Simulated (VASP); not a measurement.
# A VASP study of FeGe2 (PBEsol + U): structure first, properties next, part 8 of 13

Wanted: the relaxed cell of FeGe2 and its properties. The start is a computed cell from the Materials Project.

VASP 6.6.1, plane waves and PAW; the level of theory is named at each step.

Still holding for the runs below: The magnetic order is the lowest of the few collinear ones that converged above; longer or canted patterns were not tried. The cell is doubled for it, so bands and modes from the zone boundary of the chemical cell fold onto Γ and the labels are those of the larger cell. The k-mesh is coarse for a metal. A U on the itinerant d states of such a compound is hard to justify; it moves the bands at the Fermi level and favours large moments.

So far. Step 8 (Full relaxation (PBEsol + U)): It ends with a largest force of 0.007 eV/Å and a pressure of 0.01 GPa. Step 9 (Second relaxation): It ends with a largest force of 0.003 eV/Å and a pressure of 0.00 GPa. The relaxed cell has a = 6.058, c = 4.967 Å (conventional setting).

## (10) Density, ELF and potential (PBEsol + U)

Level of this step: PBEsol, DFT+U (Fe d 5 eV), spin-polarised from an antiferromagnetic start; plane waves and PAW (Fe, Ge_d) (VASP).

The relaxed cell gets a fresh self-consistent run, on a basis set for its own volume, to fix the density and to check the remaining stress.

The input, INCAR:

```
SYSTEM = FeGe2
PREC = Accurate
ENCUT = 410
EDIFF = 1E-06
NELM = 100
ISMEAR = 0
SIGMA = 0.05
LREAL = .FALSE.
ALGO = Normal
GGA = PS
NBANDS = 95
ISPIN = 2
MAGMOM = 2.75 -2.75 2.75 -2.75 0 0 0 0 0 0 0 0
LDAU = .TRUE.
LDAUTYPE = 2
LDAUL = 2 -1
LDAUU = 5 0
LDAUJ = 0 0
LDAUPRINT = 1
LASPH = .TRUE.
LMAXMIX = 4
LORBIT = 11
LWAVE = .FALSE.
LCHARG = .TRUE.
ISIF = 2
LELF = .TRUE.
LVHAR = .TRUE.
```

The input, POSCAR:

```
FeGe2
1.0
    0.0000000000      0.0000000000      4.9670137508
    0.0000000000      6.0584585696      0.0000000000
   -6.0584585696      0.0000000000      0.0000000000
Fe Ge
4 8
Direct
    0.7500000000      0.0000000000      0.0000000000
    0.2500000000      0.5000000000      0.5000000000
    0.2500000000      0.0000000000      0.0000000000
    0.7500000000      0.5000000000      0.5000000000
    0.0000000000      0.1537913001      0.3462086999
    0.5000000000      0.6537913001      0.8462086999
    0.0000000000      0.3462086999      0.8462086999
    0.5000000000      0.8462086999      0.3462086999
    0.5000000000      0.1537913001      0.6537913001
    0.0000000000      0.6537913001      0.1537913001
    0.5000000000      0.3462086999      0.1537913001
    0.0000000000      0.8462086999      0.6537913001
```

The input, KPOINTS:

```
Automatic mesh
0
Gamma
5 4 4
0 0 0
```

PAW data sets: Fe and Ge_d (PBE family, release 64).

Command:

```
$ mpirun -np 8 vasp_std
```

What it wrote:

```text
[banner, memory and clock lines left out]
running    8 mpi-ranks, on    1 nodes
 distrk:  each k-point on    8 cores,    1 groups
 distr:  one band on    1 cores,    8 groups

 POSCAR found type information on POSCAR FeGe
 POSCAR found :  2 types and      12 ions
 [... a notice as in an earlier step ...]

 [... a notice as in an earlier step ...]

 LDA part: xc-table for (Slater+PW92), standard interpolation
|                                                                             |
|           W    W    AA    RRRRR   N    N  II  N    N   GGGG   !!!           |
|           W    W   A  A   R    R  NN   N  II  NN   N  G    G  !!!           |
|           W    W  A    A  R    R  N N  N  II  N N  N  G       !!!           |
|           W WW W  AAAAAA  RRRRR   N  N N  II  N  N N  G  GGG   !            |
|           WW  WW  A    A  R   R   N   NN  II  N   NN  G    G                |
|           W    W  A    A  R    R  N    N  II  N    N   GGGG   !!!           |
|                                                                             |
|     The number of bands has been changed from the values supplied in        |
|     The orbitals not found in the WAVECAR file will be initialized with     |
|     random numbers, which is usually adequate. For correlated               |
|     calculations, however, you should redo the groundstate calculation.     |
|     I found NBANDS = 95. Now, NBANDS = 96.                                  |
|                                                                             |

 POSCAR, INCAR and KPOINTS ok, starting setup
 FFT: planning ... GRIDC
 FFT: planning ... GRID_SOFT
 FFT: planning ... GRID
 WAVECAR not read
 entering main loop
       N       E                     dE             d eps       ncg     rms          rms(c)
DAV:   1     0.169337019485E+04    0.16934E+04   -0.47424E+04  8320   0.363E+03
DAV:   2     0.342815711193E+03   -0.13506E+04   -0.12643E+04  6912   0.980E+02
DAV:   3    -0.215654900052E+02   -0.36438E+03   -0.33961E+03  6912   0.264E+02
DAV:   4    -0.621269540724E+02   -0.40561E+02   -0.38852E+02  7784   0.952E+01
DAV:   5    -0.636475027669E+02   -0.15205E+01   -0.15014E+01  7864   0.219E+01    0.273E+01
DAV:   6    -0.708774442307E+02   -0.72299E+01   -0.53012E+01  7808   0.696E+01    0.447E+01
DAV:   7    -0.597572093731E+02    0.11120E+02   -0.25901E+01  7648   0.517E+01    0.913E+00
DAV:   8    -0.603856299563E+02   -0.62842E+00   -0.34016E+00  8592   0.814E+00    0.583E+00
DAV:   9    -0.605266489330E+02   -0.14102E+00   -0.56091E-01  9040   0.597E+00    0.235E+00
DAV:  10    -0.606117356413E+02   -0.85087E-01   -0.18826E-01  8400   0.232E+00    0.132E+00
DAV:  11    -0.606906048821E+02   -0.78869E-01   -0.84852E-02  8432   0.145E+00    0.701E-01
DAV:  12    -0.607315511838E+02   -0.40946E-01   -0.35503E-02  8384   0.693E-01    0.461E-01
DAV:  13    -0.607451258054E+02   -0.13575E-01   -0.18218E-02  8048   0.507E-01    0.303E-01
DAV:  14    -0.607489093968E+02   -0.37836E-02   -0.91048E-03  8408   0.401E-01    0.131E-01
DAV:  15    -0.607492127233E+02   -0.30333E-03   -0.26092E-03  7656   0.218E-01    0.902E-02
DAV:  16    -0.607492544325E+02   -0.41709E-04   -0.10949E-04  8176   0.461E-02    0.519E-02
DAV:  17    -0.607492823479E+02   -0.27915E-04   -0.75273E-05  7064   0.423E-02    0.230E-02
DAV:  18    -0.607492890941E+02   -0.67461E-05   -0.27930E-05  6176   0.241E-02    0.127E-02
DAV:  19    -0.607492907460E+02   -0.16519E-05   -0.23537E-06  6192   0.716E-03    0.653E-03
DAV:  20    -0.607492914948E+02   -0.74883E-06   -0.43670E-07  4000   0.359E-03
   1 F= -.60749291E+02 E0= -.60746526E+02  d E =-.553181E-02  mag=     0.0000
```

It took 62 s on 8 MPI ranks of Intel Xeon 6975P-C (Granite Rapids), shared host; peak memory 1.4 GiB.

OUTCAR, selected parts (step 10):

```text
   k-points           NKPTS =     18   k-points in BZ     NKDIM =     18   number of bands    NBANDS=     96

   ENCUT  =  410.0 eV  30.13 Ry    5.49 a.u.   8.20 10.00 10.00*2*pi/ulx,y,z

   NELECT =     144.0000    total number of electrons

atom =   1  type =  1  l = 2

 onsite density matrix

spin component  1

  0.9233  0.0000  0.0000  0.0000 -0.0000
  0.0000  0.9327 -0.0000 -0.0000 -0.0000
  0.0000 -0.0000  0.9267 -0.0000  0.0000
  0.0000 -0.0000 -0.0000  0.9327  0.0000
 -0.0000 -0.0000  0.0000  0.0000  0.9112

spin component  2

  0.1456 -0.0000 -0.0000  0.0000  0.0000
 -0.0000  0.1533  0.0000  0.0000  0.0000
 -0.0000  0.0000  0.5889 -0.0000 -0.0000
  0.0000  0.0000 -0.0000  0.1533  0.0000
  0.0000  0.0000 -0.0000  0.0000  0.7126

 occupancies and eigenvectors

  o =  0.1456  v =  0.0000  0.0000  0.0000  0.0000  0.0000  1.0000  0.0000  0.0000  0.0000  0.0000      0.0000  0.0000  0.0000  0.0000  0.0000  0.0000  0.0000  0.0000  0.0000  0.0000
  o =  0.1533  v =  0.0000  0.0000  0.0000  0.0000  0.0000  0.0000  0.0043 -0.0000  1.0000 -0.0000      0.0000  0.0000  0.0000  0.0000  0.0000  0.0000  0.0000  0.0000  0.0000  0.0000
  o =  0.1533  v =  0.0000  0.0000  0.0000  0.0000  0.0000  0.0000 -1.0000 -0.0000  0.0043  0.0000      0.0000  0.0000  0.0000  0.0000  0.0000  0.0000  0.0000  0.0000  0.0000  0.0000
  o =  0.5889  v =  0.0000  0.0000  0.0000  0.0000  0.0000  0.0000 -0.0000  1.0000  0.0000  0.0000      0.0000  0.0000  0.0000  0.0000  0.0000  0.0000  0.0000  0.0000  0.0000  0.0000
  o =  0.7126  v =  0.0000  0.0000  0.0000  0.0000  0.0000  0.0000 -0.0000 -0.0000 -0.0000  1.0000      0.0000  0.0000  0.0000  0.0000  0.0000  0.0000  0.0000  0.0000  0.0000  0.0000
  o =  0.9112  v =  0.0000 -0.0000 -0.0000  0.0000  1.0000  0.0000  0.0000  0.0000  0.0000  0.0000      0.0000  0.0000  0.0000  0.0000  0.0000  0.0000  0.0000  0.0000  0.0000  0.0000
  o =  0.9233  v =  1.0000  0.0000  0.0000  0.0000  0.0000  0.0000  0.0000  0.0000  0.0000  0.0000      0.0000  0.0000  0.0000  0.0000  0.0000  0.0000  0.0000  0.0000  0.0000  0.0000
  o =  0.9267  v =  0.0000  0.0000  1.0000  0.0000  0.0000  0.0000  0.0000  0.0000  0.0000  0.0000      0.0000  0.0000  0.0000  0.0000  0.0000  0.0000  0.0000  0.0000  0.0000  0.0000
  o =  0.9327  v =  0.0000 -0.0422  0.0000 -0.9991  0.0000  0.0000  0.0000  0.0000  0.0000  0.0000      0.0000  0.0000  0.0000  0.0000  0.0000  0.0000  0.0000  0.0000  0.0000  0.0000
  o =  0.9327  v =  0.0000 -0.9991  0.0000  0.0422 -0.0000  0.0000  0.0000  0.0000  0.0000  0.0000      0.0000  0.0000  0.0000  0.0000  0.0000  0.0000  0.0000  0.0000  0.0000  0.0000

atom =   2  type =  1  l = 2

 onsite density matrix

spin component  1

  0.1456 -0.0000  0.0000  0.0000  0.0000
 -0.0000  0.1533  0.0000  0.0000  0.0000
  0.0000  0.0000  0.5889 -0.0000  0.0000
  0.0000  0.0000 -0.0000  0.1533 -0.0000
  0.0000  0.0000  0.0000 -0.0000  0.7126

spin component  2

  0.9233  0.0000 -0.0000  0.0000  0.0000
  0.0000  0.9327 -0.0000 -0.0000 -0.0000
 -0.0000 -0.0000  0.9267  0.0000 -0.0000
  0.0000 -0.0000  0.0000  0.9327 -0.0000
  0.0000 -0.0000 -0.0000 -0.0000  0.9112

 occupancies and eigenvectors

  o =  0.1456  v =  1.0000  0.0000  0.0000  0.0000  0.0000  0.0000  0.0000  0.0000  0.0000  0.0000      0.0000  0.0000  0.0000  0.0000  0.0000  0.0000  0.0000  0.0000  0.0000  0.0000
  o =  0.1533  v =  0.0000  0.7501 -0.0000 -0.6613  0.0000  0.0000  0.0000  0.0000  0.0000  0.0000      0.0000  0.0000  0.0000  0.0000  0.0000  0.0000  0.0000  0.0000  0.0000  0.0000
  o =  0.1533  v =  0.0000 -0.6613 -0.0000 -0.7501 -0.0000  0.0000  0.0000  0.0000  0.0000  0.0000      0.0000  0.0000  0.0000  0.0000  0.0000  0.0000  0.0000  0.0000  0.0000  0.0000
  o =  0.5889  v =  0.0000 -0.0000 -1.0000  0.0000  0.0000  0.0000  0.0000  0.0000  0.0000  0.0000      0.0000  0.0000  0.0000  0.0000  0.0000  0.0000  0.0000  0.0000  0.0000  0.0000
[...]
o =  0.5889  v =  0.0000  0.0000 -1.0000  0.0000  0.0000  0.0000  0.0000  0.0000  0.0000  0.0000      0.0000  0.0000  0.0000  0.0000  0.0000  0.0000  0.0000  0.0000  0.0000  0.0000
  o =  0.7126  v =  0.0000 -0.0000  0.0000  0.0000  1.0000  0.0000  0.0000  0.0000  0.0000  0.0000      0.0000  0.0000  0.0000  0.0000  0.0000  0.0000  0.0000  0.0000  0.0000  0.0000
  o =  0.9112  v =  0.0000  0.0000  0.0000  0.0000  0.0000  0.0000 -0.0000 -0.0000 -0.0000  1.0000      0.0000  0.0000  0.0000  0.0000  0.0000  0.0000  0.0000  0.0000  0.0000  0.0000
  o =  0.9233  v =  0.0000  0.0000  0.0000  0.0000  0.0000  1.0000  0.0000  0.0000  0.0000  0.0000      0.0000  0.0000  0.0000  0.0000  0.0000  0.0000  0.0000  0.0000  0.0000  0.0000
  o =  0.9267  v =  0.0000  0.0000  0.0000  0.0000  0.0000  0.0000 -0.0000 -1.0000  0.0000 -0.0000      0.0000  0.0000  0.0000  0.0000  0.0000  0.0000  0.0000  0.0000  0.0000  0.0000
  o =  0.9327  v =  0.0000  0.0000  0.0000  0.0000  0.0000  0.0000 -0.0050  0.0000  1.0000  0.0000      0.0000  0.0000  0.0000  0.0000  0.0000  0.0000  0.0000  0.0000  0.0000  0.0000
  o =  0.9327  v =  0.0000  0.0000  0.0000  0.0000  0.0000  0.0000 -1.0000  0.0000 -0.0050 -0.0000      0.0000  0.0000  0.0000  0.0000  0.0000  0.0000  0.0000  0.0000  0.0000  0.0000

 E-fermi :   7.3659

 spin component 1
 k-point     1 :       0.0000    0.0000    0.0000
  band No.  band energies     occupation
    ...
     67       5.0254      1.00000
     68       5.4160      1.00000
     69       5.4715      1.00000
     70       5.6024      1.00000
     71       7.1667      1.00000
     72       7.3895      0.25186
     73       7.5361      0.00000
     74       7.6843      0.00000
     75       7.6843      0.00000
     76       7.7863      0.00000
    ...

 k-point     2 :       0.2000    0.0000    0.0000
  band No.  band energies     occupation
    ...
     67       5.6361      1.00000
     68       5.7498      1.00000
     69       5.8075      1.00000
     70       5.8075      1.00000
     71       5.8331      1.00000
     72       7.5183      0.00001
     73       7.5692      0.00000
     74       7.5692      0.00000
     75       7.8603      0.00000
     76       8.0406      0.00000
    ...

  Total       -0.0336611     -0.0336611      0.0005836      0.0000000      0.0000000     -0.0000000
  in kB       -0.2958147     -0.2958147      0.0051290      0.0000000      0.0000000     -0.0000000
  external PRESSURE =      -0.1955001 kB  Pullay stress =       0.0000000 kB

 POSITION                                       TOTAL-FORCE (eV/Angst)
 -----------------------------------------------------------------------------------
      0.00000      0.00000      3.72526         0.000000     -0.000000     -0.000000
     -3.02923      3.02923      1.24175         0.000000     -0.000000     -0.000000
      0.00000      0.00000      1.24175         0.000000     -0.000000     -0.000000
     -3.02923      3.02923      3.72526         0.000000     -0.000000      0.000000
     -2.09749      0.93174      0.00000        -0.002451     -0.002451     -0.000000
     -5.12672      3.96097      2.48351        -0.002451     -0.002451      0.000000
     -5.12672      2.09749      0.00000        -0.002451      0.002451      0.000000
     -2.09749      5.12672      2.48351        -0.002451      0.002451      0.000000
     -3.96097      0.93174      2.48351         0.002451     -0.002451      0.000000
     -0.93174      3.96097      0.00000         0.002451     -0.002451      0.000000
     -0.93174      2.09749      2.48351         0.002451      0.002451     -0.000000
     -3.96097      5.12672      0.00000         0.002451      0.002451     -0.000000
 -----------------------------------------------------------------------------------
    total drift:                                0.000000     -0.000000      0.000000

  FREE ENERGIE OF THE ION-ELECTRON SYSTEM (eV)
  ---------------------------------------------------
  free  energy   TOTEN  =       -60.7492914948 eV

  energy  without entropy=      -60.7437596831  energy(sigma->0) =      -60.74652559

 magnetization (x)
# of ion       s       p       d       tot
------------------------------------------
    1        0.012   0.008   2.870   2.891
    2       -0.012  -0.008  -2.870  -2.891
    3        0.012   0.008   2.870   2.891
    4       -0.012  -0.008  -2.870  -2.891
    5        0.000   0.000   0.000   0.000
    6        0.000   0.000   0.000   0.000
    7        0.000   0.000   0.000   0.000
    8        0.000   0.000   0.000   0.000
    9        0.000   0.000   0.000   0.000
   10        0.000   0.000   0.000   0.000
   11        0.000   0.000   0.000   0.000
   12        0.000   0.000   0.000   0.000
--------------------------------------------------
tot          0.000   0.000  -0.000  -0.000

[... 4 parts as in an earlier step ...]

[... 11 further parts left out ...]
```

With spin, VASP writes an ELF for each channel.

This step gave:

| Item | Value |
| --- | --- |
| SCF cycles | 20 |
| bands | 96 |
| free energy (TOTEN) | -60.7493 eV |
| energy at zero smearing | -60.7465 eV |
| pressure | -0.01955 GPa |

Valence electrons inside each PAW sphere by angular momentum. Sphere charges, by row:

| atom | s (e) | p (e) | d (e) | tot (e) |
| --- | --- | --- | --- | --- |
| Fe1 | 0.409 | 0.498 | 6.351 | 7.257 |
| Fe2 | 0.409 | 0.498 | 6.351 | 7.257 |
| Fe3 | 0.409 | 0.498 | 6.351 | 7.257 |
| Fe4 | 0.409 | 0.498 | 6.351 | 7.257 |
| Ge5 | 1.192 | 1.068 | 10.04 | 12.3 |
| Ge6 | 1.192 | 1.068 | 10.04 | 12.3 |
| Ge7 | 1.192 | 1.068 | 10.04 | 12.3 |
| Ge8 | 1.192 | 1.068 | 10.04 | 12.3 |
| Ge9 | 1.192 | 1.068 | 10.04 | 12.3 |
| Ge10 | 1.192 | 1.068 | 10.04 | 12.3 |
| Ge11 | 1.192 | 1.068 | 10.04 | 12.3 |
| Ge12 | 1.192 | 1.068 | 10.04 | 12.3 |

Spin density in the bc plane at fractional x = 0.000, with atoms of Ge within 0.2 Å of it.

Ten even steps from '0' (-3.95 × 1e-2 e/Å³) to '9' (4.16 × 1e-2 e/Å³), each cell a mean:
```
33322455445543343
43202544344442223
33103644344432002
33213446555542002
44345898666774543
65456898667993445
65456776556895445
54345655665775434
44346665665665334
54457875556665445
64436986567875455
54656976679975445
32234665567653234
21003454444351123
32113444335550023
33333454445431134
33333565456643333
```
Columns run along b (6.1 Å), rows up along c (6.1 Å). Atoms in or near the plane, at fractional coordinates: Ge at (0.15, 0.35), Ge at (0.35, 0.85), Ge at (0.65, 0.15), Ge at (0.85, 0.65).

ELF of up spins in the bc plane at fractional x = 0.000, with atoms of Ge within 0.2 Å of it. It is the smooth field of the valence electrons, not physical close to the nuclei.

Ten even steps from '0' (0.13) to '9' (0.65), each cell a mean:
```
34677557896444443
44676114763013555
54664122641024677
63355225641145677
52125677743453136
52003577645662315
75102455445773126
97544443334776568
97666753334565569
76336764344432247
63214764467641015
63114654577753004
67545422575455324
77764102551226644
56652003651226754
34443236874257753
33455568987667643
```
Columns run along b (6.1 Å), rows up along c (6.1 Å). Atoms in or near the plane, at fractional coordinates: Ge at (0.15, 0.35), Ge at (0.35, 0.85), Ge at (0.65, 0.15), Ge at (0.85, 0.65).

Electrostatic potential energy in the bc plane at fractional x = 0.000, with atoms of Ge within 0.2 Å of it. With pseudopotentials it is smooth inside the atoms' cores, unlike the true potential.

Values in eV, 9 rows by 16 columns, each cell a mean:
```
 -1   0  -1 -10 -32 -44 -41 -23  -5  -1   0   0   1   1   0  -1
  0   1  -1 -17 -44 -55 -53 -34  -8   0   1  -1  -7 -13 -11  -4
 -5   1   1  -3 -13 -21 -19  -8  -1   1  -1 -14 -40 -52 -49 -31
 -5   0   1   1   1   1   0  -1  -1   0  -1 -13 -38 -50 -48 -29
 -5 -15 -22 -19  -8  -1   0  -2  -2  -1   0  -1  -5 -11  -9  -4
-19 -46 -56 -52 -32  -6   0   0   0  -1  -1  -1   0   1   1  -1
-11 -33 -44 -40 -21  -3   1   0  -7 -24 -35 -31 -15  -2   1   0
 -1  -2  -4  -3   0   1   1  -2 -21 -47 -57 -54 -33  -7   0   1
 -2  -1   1   0  -2  -4  -4  -2  -7 -22 -32 -28 -13  -2   0  -2
```
Columns run along b (6.1 Å; values clipped at the 3rd and 97th percentile), rows up along c (6.1 Å). Atoms in or near the plane, at fractional coordinates: Ge at (0.15, 0.35), Ge at (0.35, 0.85), Ge at (0.65, 0.15), Ge at (0.85, 0.65).

In this run the pressure is -0.02 GPa, small enough to go on.

(Continued in part 9 of 13.)

[Lines on the potential files, build, host, timing and source positions are cut from VASP's logs without a mark.]

[Logs are printed without paths, hosts, clocks, repeated set-up lines and the standing remarks that a program may print on its own settings, such as how far it seeks lower states.]

[Hosts, paths, dates, database ids (printed as entryN), source tags and the programs' standing remarks are cut or masked in the printed files.]

[A measured line is paired with the nearest computed mode of its activity, which favours agreement.]

[In band tables of VASP the shares of atoms and orbitals are scaled to a sum of 1 inside the atoms' spheres.]
